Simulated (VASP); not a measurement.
An input for the unnamed code (written as the equivalent of a VASP run, and not itself run):

Unnamed-code input:
```yaml
crystal:
  lattice:
    - [2.5323322, -2.5095680, -0.0049781]
    - [2.5323322, 2.5095680, -0.0049781]
    - [-1.9018207, 0.0000000, 5.2485751]
  atoms:
    - { symbol: Na, position: [0.3247340, 0.3247340, 0.6900472] }
    - { symbol: Na, position: [0.6752660, 0.6752660, 0.3099528] }
    - { symbol: C, position: [0.0000000, 0.0000000, 0.0000000] }
    - { symbol: N, position: [0.1555021, 0.1555021, 0.2274494] }
    - { symbol: N, position: [0.8444979, 0.8444979, 0.7725506] }
kpoints:
  mp_grid: { grid: [6, 6, 4] }
hamiltonian:
  xc: pbe
  pseudopotentials: { kind: paw }
scf:
  occupations: { method: gaussian, width: 0.05 }
  max_iter: 100
output: { forces: true, stress: true, eigenvalues: true }
```

Translate this input to VASP (INCAR, KPOINTS, POSCAR, choice of POTCAR).

Several could match; the one computed here: 
INCAR:
```
SYSTEM = Na2CN2
PREC = Accurate
ENCUT = 500
EDIFF = 1E-6
NELM = 100
ALGO = Normal
LREAL = .FALSE.
LASPH = .TRUE.
ISMEAR = 0
SIGMA = 0.05
GGA = PE
LWAVE = .FALSE.
LCHARG = .TRUE.
```

File POSCAR:
```
Na2CN2
3.5652020
  0.7102913609  -0.7039062690  -0.0013962998
  0.7102913609   0.7039062690  -0.0013962998
 -0.5334398295   0.0000000000   1.4721676699
Na C N
2 1 2
Cartesian
  0.0932128611  -0.0000000000   1.0149583572
  0.7939300311   0.0000000000   0.4544167131
  0.0000000000   0.0000000000   0.0000000000
  0.0995729512  -0.0000000000   0.3344094511
  0.7875699411  -0.0000000000   1.1349656192
```

KPOINTS:
```
Automatic mesh
0
Gamma
6 6 4
0 0 0
```

POTCAR, in this order: Na_pv C N (PBE.64 set). Program: vasp_std.

The two are equivalent in intent, not identical: each code has its own PAW files, so the cut-off isn't converted (ENCUT is set for VASP's; basis.ecutwfc is left out, and the unnamed code then takes the one that its files recommend); the unnamed code stops its SCF on the density residual and VASP on the energy change (EDIFF).

The structure comes from a computed database's Na2CN2 entry (C2/m); how it stands against other phases isn't given here. It was relaxed first.
